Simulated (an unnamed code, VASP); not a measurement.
# SiGeSb2 (CuAu-ordered zincblende type (invented)) in two plane-wave programs

One calculation is typed for both programs; each brings its own data sets. How far apart do they land? The cell is generated by rule, not measured, and may not be a known phase. The cell is taken from a series of runs on this material, whose earlier steps may have relaxed, scaled, displaced or heated it; both programs get it as it stands.

Method: plane waves, with VASP 6.6.1 beside it; PBEsol, in the unnamed code.

### Step 1. The starting structure

The structure is tetragonal, space group P-4m2 (No. 115). The conventional cell has a = 4.205 Å, b = 4.205 Å, c = 5.947 Å, α = 90.00°, β = 90.00°, γ = 90.00°. Nearest to Ge lie 4 Sb at 2.58 Å. Si has 4 Sb at 2.58 Å nearest. Nearest to Sb lie 2 Ge at 2.58 Å and 2 Si at 2.58 Å. Farther neighbours are not listed.

### Step 2. VASP: single point, PBEsol

With cell and atoms fixed, the geometry can't cause a difference; cores, projectors, grids and the points listed under the comparison can.

Lines of VASP's logs that name or quote its potential files are left out.

INCAR

```
ALGO = Normal
EDIFF = 1E-7
ENCUT = 520
GGA = PS
ISIF = 2
ISMEAR = 0
LASPH = T
LCHARG = T
LELF = T
LREAL = F
LVHAR = T
LWAVE = F
NBANDS = 22
NELM = 60
PREC = Accurate
SIGMA = 0.1
```

POSCAR

```
SiGeSb2
1.0
    4.2049600000      0.0000000000      0.0000000000
    0.0000000000      4.2049600000      0.0000000000
    0.0000000000      0.0000000000      5.9467100000
Ge Si Sb
1 1 2
Direct
    0.0000000000      0.0000000000      0.0000000000
    0.5000000000      0.5000000000      0.5000000000
    0.0000000000      0.5000000000      0.2500000000
    0.5000000000      0.0000000000      0.7500000000
```

KPOINTS

```
k-points
0
Gamma
  4 4 4
```

Potentials, in the order of the species: Ge_d, Si and Sb (PBE family, release 64).

Command:

```
$ mpirun -np 1 vasp_std > vasp.out
```

Numbers of over 12 decimals in the logs are rounded to 6 here.

What it wrote:

```text
[banner, memory and clock lines left out]
POSCAR found type information on POSCAR GeSiSb
 POSCAR found :  3 types and       4 ions
|                                                                             |
|                                                                             |
|     You enforced a specific xc type in the INCAR file but a different       |
|     [... a line on the potential file left out ...]
|     I HOPE YOU KNOW WHAT YOU ARE DOING!                                     |
|                                                                             |

 LDA part: xc-table for (Slater+PW92), standard interpolation
 POSCAR, INCAR and KPOINTS ok, starting setup
 FFT: planning ... GRIDC
 FFT: planning ... GRID_SOFT
 FFT: planning ... GRID
 WAVECAR not read
 entering main loop
N       E                     dE             d eps       ncg     rms          rms(c)
DAV:   1     0.201373788512E+03    0.20137E+03   -0.12022E+04   906   0.180E+03
DAV:   2     0.885908395825E+01   -0.19251E+03   -0.18501E+03   918   0.528E+02
DAV:   3    -0.169755294134E+02   -0.25835E+02   -0.25426E+02   948   0.113E+02
DAV:   4    -0.180659339648E+02   -0.10904E+01   -0.10875E+01   952   0.263E+01
DAV:   5    -0.180922585900E+02   -0.26325E-01   -0.26322E-01  1028   0.446E+00    0.569E+00
DAV:   6    -0.179327858212E+02    0.15947E+00   -0.10142E-01   936   0.156E+00    0.339E+00
DAV:   7    -0.178687285261E+02    0.64057E-01   -0.11715E-01   960   0.176E+00    0.341E-01
DAV:   8    -0.178678163302E+02    0.91220E-03   -0.85322E-03   930   0.541E-01    0.109E-01
DAV:   9    -0.178677770331E+02    0.39297E-04   -0.99562E-04  1006   0.152E-01    0.449E-02
DAV:  10    -0.178677806757E+02   -0.36426E-05   -0.80797E-05   968   0.711E-02    0.246E-02
DAV:  11    -0.178677826987E+02   -0.20229E-05   -0.96177E-06   972   0.250E-02    0.600E-03
DAV:  12    -0.178677827257E+02   -0.27060E-07   -0.83448E-07   956   0.857E-03
   1 F= -.17867783E+02 E0= -.17858028E+02  d E =-.195092E-01
```

Hardware: 1 MPI rank of an x86-64 processor (model not recorded), shared host.

Parts of OUTCAR (step 2):

```text
 ion  position               nearest neighbor table
   1  0.000  0.000  0.000-   3 2.58   4 2.58   3 2.58   4 2.58
   2  0.500  0.500  0.500-   3 2.58   4 2.58   4 2.58   3 2.58
   3  0.000  0.500  0.250-   1 2.58   2 2.58   1 2.58   2 2.58
   4  0.500  0.000  0.750-   1 2.58   2 2.58   2 2.58   1 2.58

----------------------------------------------------------------------------------------

  volume of cell :     105.1479

  direct lattice vectors                    reciprocal lattice vectors
     4.204960000  0.000000000  0.000000000     0.237814391  0.000000000  0.000000000
     0.000000000  4.204960000  0.000000000     0.000000000  0.237814391  0.000000000
     0.000000000  0.000000000  5.946710000     0.000000000  0.000000000  0.168160210

 Following reciprocal coordinates:
            Coordinates               Weight
  0.000000  0.000000  0.000000      1.000000
  0.250000  0.000000  0.000000      4.000000
  0.500000  0.000000  0.000000      2.000000
  0.250000  0.250000  0.000000      4.000000
  0.500000  0.250000  0.000000      4.000000
  0.500000  0.500000  0.000000      1.000000
  0.000000  0.000000  0.250000      2.000000
  0.250000  0.000000  0.250000      8.000000
  0.500000  0.000000  0.250000      4.000000
  0.250000  0.250000  0.250000      8.000000
  0.500000  0.250000  0.250000      8.000000
  0.500000  0.500000  0.250000      2.000000
  0.000000  0.000000  0.500000      1.000000
  0.250000  0.000000  0.500000      4.000000
  0.500000  0.000000  0.500000      2.000000
  0.250000  0.250000  0.500000      4.000000
  0.500000  0.250000  0.500000      4.000000
  0.500000  0.500000  0.500000      1.000000
   k-points           NKPTS =     18   k-points in BZ     NKDIM =     18   number of bands    NBANDS=     22
   number of dos      NEDOS =    301   number of ions     NIONS =      4
   total plane-waves  NPLWV =  49152
   dimension x,y,z NGX =    32 NGY =   32 NGZ =   48
[...]
16       8.6670      0.00000
     17       8.8048      0.00000
     18       8.9824      0.00000
     19       9.1077      0.00000
     20      11.8248      0.00000
     21      11.9310      0.00000
     22      13.3276      0.00000

 k-point    10 :       0.2500    0.2500    0.2500
  band No.  band energies     occupation
      1     -18.5407      2.00000
      2     -18.5256      2.00000
      3     -18.5251      2.00000
      4     -18.5189      2.00000
      5     -18.4965      2.00000
      6      -5.7250      2.00000
      7      -4.3018      2.00000
      8      -2.0223      2.00000
      9       0.0663      2.00000
     10       1.3220      2.00000
     11       2.5695      2.00000
     12       2.6734      2.00000
     13       3.6195      2.00000
     14       7.2869      0.00000
     15       7.6107      0.00000
     16       7.8120      0.00000
     17       9.3043      0.00000
     18       9.5269      0.00000
     19       9.7383      0.00000
     20      10.2393      0.00000
     21      11.3328      0.00000
     22      12.4071      0.00000

 k-point    11 :       0.5000    0.2500    0.2500
  band No.  band energies     occupation
      1     -18.5378      2.00000
      2     -18.5276      2.00000
      3     -18.5252      2.00000
      4     -18.5195      2.00000
      5     -18.4961      2.00000
      6      -4.7824      2.00000
      7      -4.4651      2.00000
      8      -1.9996      2.00000
      9      -1.4741      2.00000
     10       1.7873      2.00000
     11       1.8123      2.00000
     12       2.9112      2.00000
     13       2.9444      2.00000
     14       6.5026      1.97406
     15       6.6751      0.83134
     16       9.0072      0.00000
     17       9.0367      0.00000
     18      10.1158      0.00000
     19      10.2091      0.00000
     20      10.7201      0.00000
     21      10.9663      0.00000
     22      14.1657      0.00000

 k-point    12 :       0.5000    0.5000    0.2500
  band No.  band energies     occupation
      1     -18.5348      2.00000
      2     -18.5275      2.00000
      3     -18.5275      2.00000
      4     -18.5201      2.00000
      5     -18.4958      2.00000
      6      -3.7205      2.00000
      7      -3.7205      2.00000
      8      -3.1424      2.00000
      9      -2.2588      2.00000
     10       1.9117      2.00000
     11       1.9221      2.00000
     12       2.0097      2.00000
     13       2.0097      2.00000
     14       6.8732      0.00258
     15       7.0710      0.00000
     16       7.1798      0.00000
     17       7.1798      0.00000
     18      11.9691      0.00000
     19      12.0615      0.00000
     20      12.0710      0.00000
     21      12.0710      0.00000
     22      14.6222      0.00000

------------------------ aborting loop because EDIFF is reached ----------------------------------------

  FORCE on cell =-STRESS in cart. coord.  units (eV):
  Direction    XX          YY          ZZ          XY          YZ          ZX
  --------------------------------------------------------------------------------------
  augment    84.44049    84.44049    84.08476     0.00000     0.00000     0.00000
  -------------------------------------------------------------------------------------
  Total        6.2486782      6.2486782      2.7991848      0.0000000     -0.0000000      0.0000000
  in kB       95.2134375     95.2134375     42.6522213      0.0000000     -0.0000000      0.0000000
  external PRESSURE =      77.6930321 kB  Pullay stress =       0.0000000 kB

 VOLUME and BASIS-vectors are now :
 -----------------------------------------------------------------------------
  energy-cutoff  :      520.00
  volume of cell :      105.15
      direct lattice vectors                 reciprocal lattice vectors
     4.204960000  0.000000000  0.000000000     0.237814391  0.000000000  0.000000000
     0.000000000  4.204960000  0.000000000     0.000000000  0.237814391  0.000000000
     0.000000000  0.000000000  5.946710000     0.000000000  0.000000000  0.168160210

 POSITION                                       TOTAL-FORCE (eV/Angst)
 -----------------------------------------------------------------------------------
      0.00000      0.00000      0.00000        -0.000000      0.000000      0.000000
      2.10248      2.10248      2.97336        -0.000000     -0.000000      0.000000
      0.00000      2.10248      1.48668         0.000000      0.000000      0.672218
      2.10248      0.00000      4.46003        -0.000000      0.000000     -0.672218
 -----------------------------------------------------------------------------------
    total drift:                                0.000000      0.000000     -0.000000

  FREE ENERGIE OF THE ION-ELECTRON SYSTEM (eV)
  ---------------------------------------------------
  free  energy   TOTEN  =       -17.8677827257 eV

  energy  without entropy=      -17.8482734916  energy(sigma->0) =      -17.85802811

[... 6 further parts left out ...]
```

The run ends at a pressure of 7.77 GPa, with forces up to 0.67 eV/Å.

### Step 3. The unnamed code: single point, PBEsol

The unnamed code runs on its default PAW (the set named soft_2) files.

The same cell, functional, mesh and smearing now go to the unnamed code, which takes its cutoff from its data sets.

input.yaml

```yaml
crystal:
  lattice:
    - [4.20496, 0.0, 0.0]
    - [0.0, 4.20496, 0.0]
    - [0.0, 0.0, 5.94671]
  atoms:
    - { symbol: Ge, position: [0.0, 0.0, 0.0] }
    - { symbol: Si, position: [0.5, 0.5, 0.5] }
    - { symbol: Sb, position: [0.0, 0.5, 0.25] }
    - { symbol: Sb, position: [0.5, 0.0, 0.75] }
kpoints:
  mp_grid: { grid: [4, 4, 4] }
hamiltonian:
  xc: pbesol
scf:
  occupations: { method: gaussian, width: 0.1 }
output:
  forces: true
  stress: true
  eigenvalues: true
```

Command:

```
$ dft run input.yaml --threads 2 --pin off --max-ram 5120MiB --backend cpu --events-out ev --progress --plain --runs-dir out
```

What it wrote:

```text
Engine: dft, aarch64-unknown-linux-gnu
Pseudopotentials: kind: paw
Pseudopotential: Ge, paw, valence charge 14, recommended cutoff 420 eV (normal), Ge.paw
Pseudopotential: Si, paw, valence charge 4, recommended cutoff 420 eV (normal), Si.paw
Pseudopotential: Sb, paw, valence charge 15, recommended cutoff 420 eV (normal), Sb.paw
Functional definition: PBEsol
  exchange = pbesol_x
  correlation = pbesol_c
Crystal: 4 atoms, lattice volume = 105.148 Å³
Basis set: ecut = 420 eV, 1999 PW (Γ), exchange–correlation on 60×60×80 points (8 copies of the dense FFT grid, shifted against one another)
Bands: 29, of which v1, the nominal top of the filled ones, is band 24 counted from 1 (23 counted from 0)
Symmetry: 8 space group operations
Space group: P-4m2 (ITA 115), of the structure as read, at distance tolerance 4.7e-5 Å
k-points: 18 of 64 (time reversal used)
Non-local potential: Ge, projectors of the file, l = 0: 2, l = 1: 2, l = 2: 3, l = 3: 1
Non-local potential: Si, projectors of the file, l = 0: 2, l = 1: 2, l = 2: 2
Non-local potential: Sb, projectors of the file, l = 0: 2, l = 1: 2, l = 2: 2, l = 3: 2
PAW form: soft (Blöchl's): semilocal exchange-correlation on the pseudo side does not see the compensation charge
PAW frozen core: Ge, regenerated for the run's functional, and the local potential with it (the file was generated under x = pbe(κ = 0.804, μ = 0.219515), c = pbe(β = 0.066725))
PAW frozen core: Si, regenerated for the run's functional, and the local potential with it (the file was generated under x = pbe(κ = 0.804, μ = 0.219515), c = pbe(β = 0.066725))
PAW frozen core: Sb, regenerated for the run's functional, and the local potential with it (the file was generated under x = pbe(κ = 0.804, μ = 0.219515), c = pbe(β = 0.066725))
PAW one-centre angular grid: Ge, 590 points (default); XC on 64 Gauss nodes
PAW one-centre angular grid: Si, 110 points (default); XC on 64 Gauss nodes
PAW one-centre angular grid: Sb, 590 points (default); XC on 64 Gauss nodes
Initial density: superposition of atomic densities (neutral atoms: chi_scale 0, normalization atom), corrected by the library's trained network
Initial wavefunctions: pseudopotential atomic-orbital guess
Functional: x = pbesol(κ = 0.804, μ = 0.123457), c = pbesol(β = 0.046)
SCF iter   1: F=—  HF=-17689.271736 eV  |F-HF|=—  |Δ(HF+E_count)|=         —  Δρ=4.09e-3  dr2=3.74e-2  ethr=1.77e-3  ⟨swp⟩=6.9  Hψ=2412  notcnv=0
preconditioner: auto → Kerker (q_TF=auto, 2.394 Å⁻¹)  [metal: Δε(μ)=0.030 eV  Ē_g=8.168 eV  σ=0.100 eV  W_gap=0.17  n_scr=28 (ndim 8)  ℏωp=15.4 eV  f_vac=0.005  D(μ)=3.79/eV (n_scr^D=28)]
SCF iter   2: F=—  HF=-17689.262118 eV  |F-HF|=—  |Δ(HF+E_count)|=   9.62e-3  Δρ=2.66e-3  dr2=1.51e-2  ethr=7.79e-5  ⟨swp⟩=1.0  Hψ=666  notcnv=0
SCF iter   3: F=—  HF=-17689.258218 eV  |F-HF|=—  |Δ(HF+E_count)|=   3.90e-3  Δρ=9.56e-4  dr2=7.20e-4  ethr=3.14e-5  ⟨swp⟩=2.6  Hψ=986  notcnv=0
SCF iter   4: F=—  HF=-17689.257931 eV  |F-HF|=—  |Δ(HF+E_count)|=   2.87e-4  Δρ=3.47e-4  dr2=2.49e-4  ethr=1.50e-6  ⟨swp⟩=2.0  Hψ=948  notcnv=0
SCF iter   5: F=—  HF=-17689.257890 eV  |F-HF|=—  |Δ(HF+E_count)|=   4.09e-5  Δρ=1.84e-4  dr2=4.29e-5  ethr=5.19e-7  ⟨swp⟩=2.1  Hψ=769  notcnv=0
SCF iter   6: F=—  HF=-17689.257906 eV  |F-HF|=—  |Δ(HF+E_count)|=   1.65e-5  Δρ=1.06e-4  dr2=1.17e-5  ethr=8.93e-8  ⟨swp⟩=3.0  Hψ=980  notcnv=0
SCF iter   7: F=—  HF=-17689.257906 eV  |F-HF|=—  |Δ(HF+E_count)|=   6.59e-7  Δρ=1.70e-5  dr2=2.78e-7  ethr=2.43e-8  ⟨swp⟩=2.0  Hψ=931  notcnv=0
SCF iter   8: F=-17689.257906 eV  HF=-17689.257906 eV  |F-HF|=3.42e-10  |Δ(HF+E_count)|=   2.38e-7  Δρ=3.65e-6  dr2=1.20e-8  ethr=2.08e-10  ⟨swp⟩=7.6  Hψ=2390  notcnv=0
SCF 1 converged in 8 iterations: F = -17689.257906 eV  dr2 = 1.20e-8
  greatest PAW one-centre occupation: 0.998 electrons in one spin orbital (limit 2), on the Ge atom at site 0 (counted from 0), in its partial waves of l = 2
SCF converged after 8 iterations
Free energy (F): -17689.257906 eV
Harris-Foulkes:  -17689.257906 eV  (|F-HF|=3.42e-10)
Internal energy: -17689.238388 eV  (E = F + TS)
E sigma→0 (E₀):  -17689.248147 eV
Entropy (-TS):   -0.019518 eV (-4.879 meV/atom)
Fermi energy:    9.101250 eV
--- Per-component energies (eV) ---
  E_band       = -517.748423
  E_kinetic    = 570.800244
  E_local      = -6337.918540  (includes V_loc(G=0)·N_el)
  E_nonlocal   = 1175.591941
  E_hartree    = 2842.085272
  E_xc         = -406.310928
  E_vxc        = -306.919185  (∫ρ·V_xc dr)
  E_paw        = -11477.093910  (= ΣΔE_a)
  E_vpaw       = -1303.468290  (= ΣTr[D̂ρ^β])
  E_aug_tail   = 0.000298  (compensation charges beyond the density's cutoff)
  E_ewald      = -4058.005977
  E_core_change = 1.613211  (= ΣΔE_core)
  E_smearing   = -0.019518  (= −TS)
  E_closure    = -0.000000  (closes the sum)
  Σ components = -17689.257906   (vs F -17689.257906, Δ=0.00e0)
--- Forces (eV/Å), atoms counted from 1 ---
  atom   1  Ge     0.00000000     0.00000000     0.00000000
  atom   2  Si     0.00000000     0.00000000     0.00000000
  atom   3  Sb    -0.00000000     0.00000000     0.70047655
  atom   4  Sb    -0.00000000     0.00000000    -0.70047655
  max |Σ_I F_I| component: 2.22e-16 eV/Å
--- Stress (GPa, compression-positive) ---
        9.239686       0.000000      -0.000000
        0.000000       9.239686       0.000000
       -0.000000       0.000000       3.997494
  P = ⅓ Tr σ = 7.4923 GPa (74.923 kbar)
--- Band table (eV; the first three rows and the last of 18) ---
  k-point 0: bands = [... 20 lower, 7.2622, 7.4376, 7.4376, 7.4456, 8.4038, 8.6504, 10.0055, 10.0055, ... 1 higher]
  k-point 1: bands = [... 20 lower, 5.1782, 6.7146, 6.7146, 8.2937, 9.2368, 9.2797, 9.6710, 11.0102, ... 1 higher]
  k-point 2: bands = [... 20 lower, 5.6626, 5.7417, 5.7417, 8.5683, 8.7956, 10.0748, 10.2349, 12.7330, ... 1 higher]
  k-point 17: bands = [... 20 lower, 4.0435, 4.1961, 4.1961, 11.4333, 11.5156, 11.5490, 11.5490, 11.9404, ... 1 higher]
```

The job ended after 2.3 s (2 threads of Arm Neoverse V2, shared host; peak memory 0.34 GiB).

The run ends at a pressure of 7.49 GPa, with forces up to 0.70 eV/Å.

### Step 4. Side by side

Known differences besides the potentials themselves: the data sets hold 48 valence electrons in the unnamed code (on its default PAW (the set named soft_2) files) and 28 in VASP; the cutoff is 420 eV in the unnamed code and 520 eV in VASP; the unnamed code makes its cores anew for this functional, VASP keeps those of its PBE data sets. Total energies have different zeros and are not compared.

Compared:

| quantity | unnamed code | VASP | difference |
| --- | --- | --- | --- |
| pressure (GPa) | 7.49 | 7.77 | -0.28 |

Forces (eV/Å; atoms numbered as in POSCAR):

| atom | unnamed code x, y, z | VASP x, y, z |
| --- | --- | --- |
| Ge1 | 0.000, 0.000, 0.000 | 0.000, 0.000, 0.000 |
| Si2 | 0.000, 0.000, 0.000 | 0.000, 0.000, 0.000 |
| Sb3 | 0.000, 0.000, 0.700 | 0.000, 0.000, 0.672 |
| Sb4 | 0.000, 0.000, -0.700 | 0.000, 0.000, -0.672 |

The forces differ by 12 meV/Å r.m.s., which is 4.2 % of the r.m.s. force of 0.274 eV/Å (both taken over all components).

### Step 5. Results

| Property | Result |
| --- | --- |
| r.m.s. force difference (single point, PBEsol) | 4.2 % of the r.m.s. force |

What this shows: The r.m.s. force difference is 4.2 % of the r.m.s. force (single point, PBEsol), beyond the 3 % picked in this series as the mark of a large difference. The data sets hold unlike numbers of valence electrons (48 in the unnamed code and 28 in VASP), so part of the differences may come from the potentials. Such differences can come from data sets, numerical settings and the points named under the comparisons, not from the functional's error against experiment.

[Lines on the potential files, build, host, timing and source positions are cut from VASP's logs without a mark.]

[Logs are printed without paths, hosts, clocks, repeated set-up lines and the standing remarks that a program may print on its own settings, such as how far it seeks lower states.]

[Hosts, paths, dates, database ids (printed as entryN), source tags and the programs' standing remarks are cut or masked in the printed files.]

[VASP runs that did not converge can be left out without a line of their own.]
